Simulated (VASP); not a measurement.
These are PBE GGA with spin-orbit coupling, VASP's PBE PAW potentials (set 64) (plane waves; VASP) values and carry that method's errors.

Input for VASP

KPOINTS:
```
Automatic mesh
0
Gamma
5 5 5
0 0 0
```

### INCAR
```
ALGO = Normal
EDIFF = 1E-6
ENCUT = 300
GGA = PE
GGA_COMPAT = .FALSE.
ISIF = 2
ISMEAR = -1
LASPH = .TRUE.
LCHARG = .FALSE.
LMAXMIX = 4
LNONCOLLINEAR = .TRUE.
LORBIT = 11
LREAL = .FALSE.
LSORBIT = .TRUE.
LWAVE = .FALSE.
MAGMOM = 0.0 0.0 0.0 0.0 0.0 0.0 0.0 0.0 0.0 0.0 0.0 0.0 0.0 0.0 0.0 0.0 0.0 0.0 0.0 0.0 0.0 0.0 0.0 0.0
NELM = 100
PREC = Accurate
SIGMA = 0.1
SYSTEM = SiMo3
```

POSCAR:
```
SiMo3
1
    4.8143990000     0.0000000000     0.0000000000
    0.0000000000     4.8143990000     0.0000000000
    0.0000000000     0.0000000000     4.8143990000
Si Mo
2 6
Direct
  0.5000000000   0.5000000000   0.5000000000
  0.0000000000   0.0000000000   0.0000000000
  0.0000000000   0.5000000000   0.2500000000
  0.0000000000   0.5000000000   0.7500000000
  0.2500000000   0.0000000000   0.5000000000
  0.7500000000   0.0000000000   0.5000000000
  0.5000000000   0.2500000000   0.0000000000
  0.5000000000   0.7500000000   0.0000000000
```

POTCAR, in this order: Si Mo_sv (PBE.64 set). Program: vasp_ncl.

At this cut-off the stress carries a Pulay error, which pulls relaxed volumes low.

### Question
What does the run give for the energy per atom (σ→0), pressure, band gap (on the k-mesh)?

### Answer

```yaml
energy per atom (σ→0): -9.918 eV/atom
band gap (on the k-mesh): none (metal, semimetal or under 0.01 eV)
pressure: 15.68 GPa
```

OSZICAR:
```
...
DAV:   8    -0.793981887870E+02    0.44785E-01   -0.66128E-02  2530   0.923E-01    0.170E+00
DAV:   9    -0.793949611912E+02    0.32276E-02   -0.75397E-03  2648   0.322E-01    0.395E-01
DAV:  10    -0.793945724904E+02    0.38870E-03   -0.23066E-03  2508   0.165E-01    0.176E-01
DAV:  11    -0.793946000266E+02   -0.27536E-04   -0.28878E-04  2608   0.987E-02    0.620E-02
DAV:  12    -0.793945967687E+02    0.32579E-05   -0.64479E-06  2392   0.116E-02    0.138E-02
DAV:  13    -0.793945942706E+02    0.24981E-05   -0.31398E-06  2456   0.103E-02    0.286E-03
DAV:  14    -0.793945942416E+02    0.29053E-07   -0.84826E-08  1520   0.144E-03
   1 F= -.79394594E+02 E0= -.79345892E+02  d E =-.974054E-01  mag=     0.0000    -0.0000     0.0000
```

The structure comes from a computed database's SiMo3 entry; how it stands against other phases isn't given here. The cell was scaled from the entry's and not relaxed, so the positive pressure is that of a compressed cell, not of the equilibrium crystal. The run is one of a series of settings (GGA_COMPAT = .FALSE., LNONCOLLINEAR = .TRUE., LSORBIT = .TRUE., MAGMOM = 0.0 0.0 0.0 0.0 0.0 0.0 0.0 0.0 0.0 0.0 0.0 0.0 0.0 0.0 0.0 0.0 0.0 0.0 0.0 0.0 0.0 0.0 0.0 0.0, program vasp_ncl against the base run), some of them coarse on purpose.
